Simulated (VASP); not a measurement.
Computed with PBE GGA with spin-orbit coupling, VASP's PBE PAW potentials (set 64) (plane waves; VASP).

The input files of a VASP run:

**POSCAR**
```
PbS
1
    0.0000000000     3.0019069061     3.0019069061
    3.0019069061     0.0000000000     3.0019069061
    3.0019069061     3.0019069061     0.0000000000
Pb S
1 1
Direct
  0.0000000000   0.0000000000   0.0000000000
  0.5000000000   0.5000000000   0.5000000000
```

### KPOINTS_OPT
```
k-points along high-symmetry lines
8
Line-mode
Reciprocal
  0.000000   0.000000   0.000000 ! GAMMA
  0.500000   0.000000   0.500000 ! X

  0.500000   0.000000   0.500000 ! X
  0.625000   0.250000   0.625000 ! U

  0.375000   0.375000   0.750000 ! K
  0.000000   0.000000   0.000000 ! GAMMA

  0.000000   0.000000   0.000000 ! GAMMA
  0.500000   0.500000   0.500000 ! L

  0.500000   0.500000   0.500000 ! L
  0.500000   0.250000   0.750000 ! W

  0.500000   0.250000   0.750000 ! W
  0.500000   0.000000   0.500000 ! X
```

File KPOINTS:
```
Automatic mesh
0
Gamma
7 7 7
0 0 0
```

**INCAR**
```
SYSTEM = PbS
PREC = Accurate
ENCUT = 400
EDIFF = 1E-6
NELM = 100
ALGO = Normal
LREAL = .FALSE.
LASPH = .TRUE.
ISMEAR = 0
SIGMA = 0.05
GGA = PE
LMAXMIX = 4
LWAVE = .FALSE.
LCHARG = .FALSE.
LSORBIT = .TRUE.
MAGMOM = 0 0 0 0 0 0
GGA_COMPAT = .FALSE.
```

POTCAR, in this order: Pb_d S (PBE.64 set). Program: vasp_ncl.

Output of the run:

### OUTCAR
```
 ion  position               nearest neighbor table
   1  0.000  0.000  0.000-   2 3.00   2 3.00   2 3.00   2 3.00   2 3.00   2 3.00
   2  0.500  0.500  0.500-   1 3.00   1 3.00   1 3.00   1 3.00   1 3.00   1 3.00
  LATTYP: Found a face centered cubic cell.
 ALAT       =     6.0038138122
 Subroutine PRICEL returns:
 Original cell was already a primitive cell.
 Subroutine GETGRP returns: Found 48 space group operations
The static configuration has the point symmetry O_h .
The dynamic configuration has the point symmetry O_h .
The overall configuration has the point symmetry O_h .
 Subroutine INISYM returns: Found 48 space group operations
 Subroutine IBZKPT returns following result:
 Found     20 irreducible k-points:

 Following reciprocal coordinates:
            Coordinates               Weight
  0.000000  0.000000  0.000000      1.000000
  0.142857  0.000000  0.000000      8.000000
  0.285714  0.000000  0.000000      8.000000
  0.428571  0.000000  0.000000      8.000000
  0.142857  0.142857  0.000000      6.000000
  0.285714  0.142857  0.000000     24.000000
  0.428571  0.142857  0.000000     24.000000
 -0.428571  0.142857  0.000000     24.000000
...
```

File OSZICAR:
```
       N       E                     dE             d eps       ncg     rms          rms(c)
DAV:   1     0.190021069919E+03    0.19002E+03   -0.80915E+03  1120   0.124E+03
DAV:   2     0.109980404992E+02   -0.17902E+03   -0.17328E+03  1164   0.365E+02
DAV:   3    -0.872337759906E+01   -0.19721E+02   -0.19272E+02  1436   0.143E+02
DAV:   4    -0.956585342722E+01   -0.84248E+00   -0.83987E+00  1352   0.323E+01
DAV:   5    -0.960464940739E+01   -0.38796E-01   -0.38792E-01  1672   0.662E+00    0.432E+00
DAV:   6    -0.913408331825E+01    0.47057E+00   -0.12046E+00  1564   0.100E+01    0.281E+00
DAV:   7    -0.914396060277E+01   -0.98773E-02   -0.18712E-01  1248   0.258E+00    0.191E+00
DAV:   8    -0.915040789605E+01   -0.64473E-02   -0.34111E-02  1408   0.246E+00    0.836E-01
DAV:   9    -0.914747842683E+01    0.29295E-02   -0.63077E-03  1540   0.981E-01    0.303E-01
DAV:  10    -0.914735079420E+01    0.12763E-03   -0.18663E-03  1412   0.388E-01    0.646E-02
DAV:  11    -0.914749630279E+01   -0.14551E-03   -0.27691E-04  1216   0.115E-01    0.411E-02
DAV:  12    -0.914750161234E+01   -0.53095E-05   -0.20934E-05  1328   0.639E-02    0.918E-03
DAV:  13    -0.914750184422E+01   -0.23188E-06   -0.17739E-06  1128   0.162E-02
   1 F= -.91475018E+01 E0= -.91475018E+01  d E =-.376732E-14  mag=     0.0000     0.0000    -0.0000
       N       E                     dE             ncg
       N       E                     dE             ncg
       N       E                     dE             ncg
```

**OUTCAR**
```
------------------------ aborting loop because EDIFF is reached ----------------------------------------
  FORCE on cell =-STRESS in cart. coord.  units (eV):
  Direction    XX          YY          ZZ          XY          YZ          ZX
  --------------------------------------------------------------------------------------
  Total       -0.0546434     -0.0546434     -0.0546434      0.0000000      0.0000000     -0.0000000
  in kB       -1.6181782     -1.6181782     -1.6181782      0.0000000      0.0000000     -0.0000000
  external PRESSURE =      -1.6181782 kB  Pullay stress =       0.0000000 kB
  volume of cell :       54.10
      direct lattice vectors                 reciprocal lattice vectors
     0.000000000  3.001906906  3.001906906    -0.166560795  0.166560795  0.166560795
     3.001906906  0.000000000  3.001906906     0.166560795 -0.166560795  0.166560795
     3.001906906  3.001906906  0.000000000     0.166560795  0.166560795 -0.166560795
  FREE ENERGIE OF THE ION-ELECTRON SYSTEM (eV)
  ---------------------------------------------------
  free  energy   TOTEN  =        -9.1475018442 eV

  energy  without entropy=       -9.1475018442  energy(sigma->0) =       -9.14750184

 Ion:    1  E_soc:     -0.7846050

 Ion:    2  E_soc:     -0.0039621
```
(Selected blocks of OUTCAR.)

**OUTCAR**
```
 val. band max:        5.0100929480   @ k =   0.4286   0.0000   0.0000

 cond. band min:       5.7601339740   @ k =   0.4286   0.0000   0.0000


 Fermi energy:         5.2644845144

 k-point     1 :       0.0000    0.0000    0.0000
  band No.  band energies     occupation
      1     -12.8874      1.00000
      2     -12.8874      1.00000
      3     -12.8874      1.00000
      4     -12.8874      1.00000
      5     -10.3387      1.00000
      6     -10.3387      1.00000
      7     -10.3288      1.00000
      8     -10.3288      1.00000
      9     -10.3288      1.00000
     10     -10.3288      1.00000
     11      -7.9641      1.00000
     12      -7.9641      1.00000
     13      -0.7415      1.00000
     14      -0.7415      1.00000
     15       3.0682      1.00000
     16       3.0682      1.00000
     17       3.3954      1.00000
     18       3.3954      1.00000
     19       3.3954      1.00000
     20       3.3954      1.00000
     21       8.8939      0.00000
     22       8.8939      0.00000
     23      11.1701      0.00000
     24      11.1701      0.00000
     25      11.1701      0.00000
     26      11.1701      0.00000
     27      12.1259      0.00000
     28      12.1270      0.00000

 k-point     2 :       0.1429    0.0000    0.0000
  band No.  band energies     occupation
      1     -12.8877      1.00000
      2     -12.8877      1.00000
      3     -12.8849      1.00000
      4     -12.8849      1.00000
      5     -10.3360      1.00000
      6     -10.3360      1.00000
      7     -10.3317      1.00000
      8     -10.3317      1.00000
      9     -10.3253      1.00000
     10     -10.3253      1.00000
     11      -7.8037      1.00000
     12      -7.8037      1.00000
     13      -1.2480      1.00000
     14      -1.2480      1.00000
     15       3.1968      1.00000
     16       3.1968      1.00000
     17       3.4355      1.00000
     18       3.4355      1.00000
     19       3.7029      1.00000
     20       3.7029      1.00000
...
```

The compound is PbS in the rock salt structure. It was relaxed first. The 7×7×7 mesh misses the L point, so the band edges printed in OUTCAR above are those of the mesh only and lie too far apart. With the k-points along the high-symmetry lines included, the gap is 0.14 eV, direct at L.
